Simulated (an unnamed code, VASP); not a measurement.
# Two plane-wave programs on Y3As

```
Y As
1.0
     4.32124    0.00000    0.00000
     0.00000    4.32124    0.00000
     0.00000    0.00000    4.32124
Y As
3 1
Direct
  0.00000 0.50000 0.50000
  0.50000 0.00000 0.50000
  0.50000 0.50000 0.00000
  0.00000 0.00000 0.00000
```

Change from the starting cell: species swapped into the NdTl3 type (Pm-3m, No. 221).

Alike in both runs: task relaxation of cell and atoms; functional PBE; k mesh 4 × 4 × 4; occupations gaussian, width 0.1 eV; no spin polarisation.

|  | VASP | unnamed code |
| --- | --- | --- |
| version | VASP 6.6.1 | unnamed code |
| potentials or method | VASP PAW PBE potentials, release 64 (Y_sv, As) | scalar-relativistic, plane waves, PAW |
| plane-wave cutoff (eV) | 600 | 420 |
| valence electrons in the cell | 38 | 48 |

```csv
,VASP,unnamed code,unnamed code less VASP
"gap on the k mesh at the Fermi level, each at its own relaxed structure (eV)",none,none,-
relaxed volume (Å³/atom),25.45,25.56,+0.110
relaxed cell length with the largest relative difference (Å),4.669,4.676,+0.0067
energy change over the relaxation (meV/atom),-269,-271,-2.8
```

A gap of «none» marks a metal or a gap that the smearing closes. The two sets of potentials don't hold the same shells in valence.

Caveats: the k mesh is coarse (spacing up to 0.36 Å⁻¹), so the values aren't converged; the volume moved by over 15 % (VASP).

Run times:

|  | VASP | unnamed code |
| --- | --- | --- |
| wall time | not given | 7.5 s |
| run on | 1 core | 1 thread |
| processor | AMD EPYC 9R45 (Zen 5) | Arm Neoverse V2 |
| launch command | `mpirun -np 1 vasp_std > vasp.out` | `dft run input.yaml --threads 1 --pin off --max-ram 2048MiB --backend cpu --events-out ev --progress --plain --runs-dir out` |

Each run was timed once on a host shared with other jobs, which can slow it. The unnamed code's time covers its whole relaxation, of 5 steps. The unnamed code was a development build. These times show the scale of the cost.
